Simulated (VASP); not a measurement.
# Nb2BC (P6_3/mmc) in VASP: single point with PBEsol

Aim: the single point of Nb2BC with PBEsol.

All numbers are computed with VASP 6.6.1; they aren't measurements. Logs are shortened: lines on timing, memory, paths and dates and some standing lists are left out, and cuts for length are marked.

## Step 1: The cell of the first run

It takes space group P6_3/mmc (No. 194, hexagonal). Conventional cell: a = 3.151 Å, b = 3.151 Å, c = 11.066 Å, α = 90.00°, β = 90.00°, γ = 120.00°. Within 2.9 Å of Nb (site symmetry 3m) lie 3 C at 2.20 Å and 3 B at 2.38 Å. C (site symmetry -3m) has 6 Nb at 2.20 Å within 2.9 Å. B (site symmetry -6m2) has 6 Nb at 2.38 Å and 6 B at 3.15 Å and 6 C at 3.31 Å within 3.4 Å.

## Step 2: Single point, PBEsol

The input, POSCAR:

```
Nb2BC
1.0
    3.1506464668      0.0000000000      0.0000000000
   -1.5753232334      2.7285398785      0.0000000000
    0.0000000000      0.0000000000     11.0661467996
Nb C B
4 2 2
Direct
    0.6666666667      0.3333333333      0.6116486335
    0.3333333333      0.6666666667      0.3883513665
    0.3333333333      0.6666666667      0.1116486335
    0.6666666667      0.3333333333      0.8883513665
    0.0000000000      0.0000000000      0.5000000000
    0.0000000000      0.0000000000      0.0000000000
    0.3333333333      0.6666666667      0.7500000000
    0.6666666667      0.3333333333      0.2500000000
```

The input, INCAR.step1:

```
PREC = Accurate
ENCUT = 520
EDIFF = 1E-7
ISMEAR = -1
SIGMA = 0.03
LREAL = False
LASPH = True
NELM = 60
ALGO = Normal
ISIF = 2
LWAVE = False
LCHARG = True
LMAXMIX = 4
GGA = PS
NBANDS = 43
```

The input, KPOINTS.step1:

```
Automatic mesh
0
Gamma
  12 12 4
```

The input, INCAR.step2:

```
PREC = Accurate
ENCUT = 520
EDIFF = 1E-7
ISMEAR = -5
SIGMA = 0.03
LREAL = False
LASPH = True
NELM = 60
ALGO = Normal
ISIF = 2
LWAVE = False
LCHARG = False
LMAXMIX = 4
GGA = PS
LORBIT = 11
NBANDS = 43
NEDOS = 1001
ICHARG = 11
```

The input, KPOINTS.step2:

```
Automatic mesh
0
Gamma
  18 18 6
```

Potentials or basis: VASP PAW PBE potentials, release 64 (Nb_sv, C, B).

On the command line:

```
cat potpaw_PBE.64/Nb_sv/POTCAR potpaw_PBE.64/C/POTCAR potpaw_PBE.64/B/POTCAR > POTCAR
cp INCAR.step1 INCAR
cp KPOINTS.step1 KPOINTS
mpirun -np 1 vasp_std > vasp.out
cp INCAR.step2 INCAR
cp KPOINTS.step2 KPOINTS
mpirun -np 1 vasp_std > vasp.out
```

OUTCAR:

```text
PREC = Accurate
   ENCUT = 520
   EDIFF = 1E-7
   ISMEAR = -5
   LREAL = False
   LASPH = True
   NELM = 60
   ISIF = 2
   GGA = PS
   LORBIT = 11
   ICHARG = 11

 ion  position               nearest neighbor table
   1  0.667  0.333  0.612-   5 2.20   5 2.20   5 2.20   7 2.38   7 2.38   7 2.38
   2  0.333  0.667  0.388-   5 2.20   5 2.20   5 2.20   8 2.38   8 2.38   8 2.38
   3  0.333  0.667  0.112-   6 2.20   6 2.20   6 2.20   8 2.38   8 2.38   8 2.38
   4  0.667  0.333  0.888-   6 2.20   6 2.20   6 2.20   7 2.38   7 2.38   7 2.38
   5  0.000  0.000  0.500-   1 2.20   2 2.20   2 2.20   1 2.20   1 2.20   2 2.20
   6  0.000  0.000  0.000-   3 2.20   4 2.20   3 2.20   4 2.20   4 2.20   3 2.20
   7  0.333  0.667  0.750-   1 2.38   4 2.38   1 2.38   4 2.38   1 2.38   4 2.38
   8  0.667  0.333  0.250-   2 2.38   3 2.38   2 2.38   3 2.38   2 2.38   3 2.38

  LATTYP: Found a hexagonal cell.
 ALAT       =     3.1506464668
 C/A-ratio  =     3.5123416468

  Lattice vectors:

 A1 = (   3.1506464668,   0.0000000000,   0.0000000000)
 A2 = (  -1.5753232334,   2.7285398785,   0.0000000000)
 A3 = (   0.0000000000,   0.0000000000,  11.0661467996)

Analysis of symmetry for initial positions (statically):
=====================================================================
 Subroutine PRICEL returns:
 Original cell was already a primitive cell.

 Routine SETGRP: Setting up the symmetry group for a
 hexagonal supercell.

 Subroutine GETGRP returns: Found 24 space group operations
 (whereof 12 operations were pure point group operations)
 out of a pool of 24 trial point group operations.

The static configuration has the point symmetry D_3d.
 The point group associated with its full space group is D_6h.

Analysis of symmetry for dynamics (positions and initial velocities):
=====================================================================
 Subroutine PRICEL returns:
 Original cell was already a primitive cell.

 Routine SETGRP: Setting up the symmetry group for a
 hexagonal supercell.

 Subroutine GETGRP returns: Found 24 space group operations
 (whereof 12 operations were pure point group operations)
 out of a pool of 24 trial point group operations.

The dynamic configuration has the point symmetry D_3d.
 The point group associated with its full space group is D_6h.

 Subroutine INISYM returns: Found 24 space group operations
 (whereof 12 operations are pure point group operations),
 and found     1 'primitive' translations

----------------------------------------------------------------------------------------

                                     Primitive cell

  volume of cell :      95.1320

  direct lattice vectors                    reciprocal lattice vectors
     3.150646467  0.000000000  0.000000000     0.317395179  0.183248192  0.000000000
    -1.575323233  2.728539878  0.000000000     0.000000000  0.366496384  0.000000000
     0.000000000  0.000000000 11.066146800     0.000000000  0.000000000  0.090365691

  length of vectors
     3.150646467  3.150646467 11.066146800     0.366496384  0.366496384  0.090365691

  position of ions in fractional coordinates (direct lattice)
     0.666666667  0.333333333  0.611648634
     0.333333333  0.666666667  0.388351366
     0.333333333  0.666666667  0.111648634
     0.666666667  0.333333333  0.888351366
     0.000000000  0.000000000  0.500000000
     0.000000000  0.000000000  0.000000000
     0.333333333  0.666666667  0.750000000
     0.666666667  0.333333333  0.250000000

  ion indices of the primitive-cell ions
   primitive index   ion index
                 1           1
                 2           2
                 3           3
                 4           4
                 5           5
                 6           6
                 7           7
                 8           8

----------------------------------------------------------------------------------------

 KPOINTS: Automatic mesh

Automatic generation of k-mesh.
 Grid dimensions read from file:
 generate k-points for:   18   18    6

 Generating k-lattice:

  Cartesian coordinates                     Fractional coordinates (reciprocal lattice)
     0.017633066  0.010180455  0.000000000     0.055555556  0.000000000  0.000000000
     0.000000000  0.020360910  0.000000000     0.000000000  0.055555556  0.000000000
     0.000000000  0.000000000  0.015060948     0.000000000  0.000000000  0.166666667

  Length of vectors
     0.020360910  0.020360910  0.015060948

  Shift w.r.t. Gamma in fractional coordinates (k-lattice)
     0.000000000  0.000000000  0.000000000

 TETIRR: Found   1977 inequivalent tetrahedra from    11664

 Subroutine IBZKPT returns following result:
 ===========================================

 Found    148 irreducible k-points:

 Following reciprocal coordinates:
            Coordinates               Weight
  0.000000  0.000000  0.000000      1.000000
  0.055556 -0.000000  0.000000      6.000000
  0.111111 -0.000000  0.000000      6.000000
  0.166667 -0.000000  0.000000      6.000000
  0.222222 -0.000000  0.000000      6.000000
  0.277778 -0.000000  0.000000      6.000000
[... 16 lines left out ...]
  0.333333  0.111111  0.000000     12.000000
  0.388889  0.111111  0.000000     12.000000
 [... further k-points ...]
   k-points           NKPTS =    148   k-points in BZ     NKDIM =    148   number of bands    NBANDS=     43
   number of dos      NEDOS =   1001   number of ions     NIONS =      8
   total plane-waves  NPLWV =  48384
   dimension x,y,z NGX =    24 NGY =   24 NGZ =   84
   dimension x,y,z NGXF=    48 NGYF=   48 NGZF=  168
   ions per type =               4   2   2
   NGX,Y,Z   is equivalent  to a cutoff of  12.66, 12.66, 12.62 a.u.
   NGXF,Y,Z  is equivalent  to a cutoff of  25.33, 25.33, 25.24 a.u.
 SYSTEM =  unknown system
   PREC   = accura    normal or accurate (medium, high low for compatibility)
   ISTART =      0    job   : 0-new  1-cont  2-samecut
   ICHARG =     11    charge: 1-file 2-atom 10-const
   ISPIN  =      1    spin polarized calculation?
   LNONCOLLINEAR =      F non collinear calculations
   LSORBIT =      F    spin-orbit coupling
   LASPH  =      T    aspherical Exc in radial PAW
   ENCUT  =  520.0 eV  38.22 Ry    6.18 a.u.   5.86  5.86 20.58*2*pi/ulx,y,z
   NELM   =     60;   NELMIN=  2; NELMDL=  0     # of ELM steps
   EDIFF  = 0.1E-06   stopping-criterion for ELM
   LREAL  =      F    real-space projection
   EDIFFG = 0.1E-05   stopping-criterion for IOM
   NSW    =      0    number of steps for IOM
   IBRION =     -1    ionic relax: 0-MD 1-quasi-New 2-CG
   NFREE  =      0    steps in history (QN), initial steepest desc. (CG)
   ISIF   =      2    stress and relaxation
   ISYM   =      2    0-nonsym 1-usesym 2-fastsym
   POTIM  = 0.5000    time-step for ionic-motion
   TEBEG  =    0.0;   TEEND  =   0.0 temperature during run
   PSTRESS=    0.0 pullay stress
   NELECT =      66.0000    total number of electrons
   NUPDOWN=      -1.0000    fix difference up-down
   EMIN   =  10.00;   EMAX   =-10.00  energy-range for DOS
   EFERMI =   0.00;   METHOD = LEGACY
   ISMEAR =    -5;   SIGMA  =   0.03  broadening in eV -4-tet -1-fermi 0-gaus
   EFERMI_NEDOS =   21; number of points for ismear=-14 and -15
   IALGO  =     38    algorithm
   IMIX   =      4    mixing-type and parameters
     AMIX     =   0.40;   BMIX     =  1.00
     AMIX_MAG =   1.60;   BMIX_MAG =  1.00
  volume/ion in A,a.u.               =      11.89        80.25
  Fermi-wavevector in a.u.,A,eV,Ry     =   1.449263  2.738711 28.577195  2.100365
  Thomas-Fermi vector in A             =   2.567010
   LORBIT       =     11    0 simple, 1 ext, 2 COOP (PROOUT), +10 PAW based schemes
   GGA     = PS    functional components
   LHFCALC =     F    Hartree Fock is set to
   AEXX    =    0.0000 exact exchange contribution
   IVDW    =     0    specifies the selected vdW correction
   LEPSILON=     F    determine dielectric tensor
   LRPA    =     F    only Hartree local field effects (RPA)
 non-spin polarized calculation
 Fermi weights with tetrahedron method with Bloechl corrections
  energy-cutoff  :      520.00
  volume of cell :       95.13
 maximum number of plane-waves:      2583
 NGX is ok and might be reduce to    24

 number of electron      65.9999997 magnetization

 Free energy of the ion-electron system (eV)
  ---------------------------------------------------
  ext. energy  EPLUGINS =         0.00000000
  ---------------------------------------------------
  free energy    TOTEN  =       -80.91744127 eV

  energy without entropy =      -80.91744127  energy(sigma->0) =      -80.91744127

 E-fermi :  10.5910     XC(G=0): -12.7967

 val. band max:       10.6517361946   @ k =   0.3889   0.0556   0.5000
 cond. band min:      10.5536693923   @ k =   0.3333   0.0556   0.5000
 fundamental gap:     -0.0980668023
 Fermi energy:        10.5909925589

 k-point     1 :       0.0000    0.0000    0.0000
  band No.  band energies     occupation
      1     -44.0347      2.00000
      2     -44.0099      2.00000
      3     -43.9553      2.00000
      4     -43.9300      2.00000
      5     -20.5576      2.00000
      6     -20.2893      2.00000
[... 35 lines left out ...]
     42      13.2546      0.00000
     43      13.2929      0.00000
[... 1017 lines left out ...]
      3     -43.9069      2.00000
      4     -43.8826      2.00000
      5     -20.5824      2.00000
      6     -20.5301      2.00000
[... 35 lines left out ...]
     42      14.7701      0.00000
     43      15.0524      0.00000

 [... further k-points ...]

------------------------ aborting loop because EDIFF is reached ----------------------------------------

  FORCE on cell =-STRESS in cart. coord.  units (eV):
  Direction    XX          YY          ZZ          XY          YZ          ZX
  --------------------------------------------------------------------------------------
  -------------------------------------------------------------------------------------
  Total       -0.6249083     -0.6249083      0.1801031      0.0000000      0.0000000      0.0000000
  in kB      -10.5244757    -10.5244757      3.0332297      0.0000000      0.0000000      0.0000000
  external PRESSURE =      -6.0052406 kB  Pullay stress =       0.0000000 kB

 VOLUME and BASIS-vectors are now :
 -----------------------------------------------------------------------------
  energy-cutoff  :      520.00
  volume of cell :       95.13
      direct lattice vectors                 reciprocal lattice vectors
     3.150646467  0.000000000  0.000000000     0.317395179  0.183248192  0.000000000
    -1.575323233  2.728539878  0.000000000     0.000000000  0.366496384  0.000000000
     0.000000000  0.000000000 11.066146800     0.000000000  0.000000000  0.090365691

 POSITION                                       TOTAL-FORCE (eV/Angst)
 -----------------------------------------------------------------------------------
      1.57532      0.90951      6.76859         0.000000     -0.000000     -0.039475
     -0.00000      1.81903      4.29755        -0.000000      0.000000      0.039475
     -0.00000      1.81903      1.23552        -0.000000      0.000000     -0.039475
      1.57532      0.90951      9.83063         0.000000     -0.000000      0.039475
      0.00000      0.00000      5.53307        -0.000000     -0.000000      0.000000
      0.00000      0.00000      0.00000        -0.000000     -0.000000      0.000000
     -0.00000      1.81903      8.29961        -0.000000     -0.000000     -0.000000
      1.57532      0.90951      2.76654        -0.000000     -0.000000      0.000000
 -----------------------------------------------------------------------------------
    total drift:                                0.000000     -0.000000      0.000000

  FREE ENERGIE OF THE ION-ELECTRON SYSTEM (eV)
  ---------------------------------------------------
  free  energy   TOTEN  =       -80.9174412668 eV

  energy  without entropy=      -80.9174412668  energy(sigma->0) =      -80.91744127

 total charge

# of ion       s       p       d       tot
------------------------------------------
    1        2.180   6.077   2.439  10.696
    2        2.180   6.077   2.439  10.696
    3        2.180   6.077   2.439  10.696
    4        2.180   6.077   2.439  10.696
    5        0.890   1.517   0.000   2.407
    6        0.890   1.517   0.000   2.407
    7        0.737   1.055   0.000   1.792
    8        0.737   1.055   0.000   1.792
--------------------------------------------------
tot         11.973  29.454   9.756  51.183
```

Wall time 6.8 min (1 thread of Intel Xeon 6975P-C (Granite Rapids), shared host); peak memory 0.54 GiB.

Results:

```yaml
Valence_electrons_inside_the_program's_atomic_spheres: Nb 10.70; C 2.41; B 1.79
```

Caveat: the PAW data sets were made with another functional, which shifts forces and pressure a little; tetrahedron occupations give inexact forces and stress in metals.
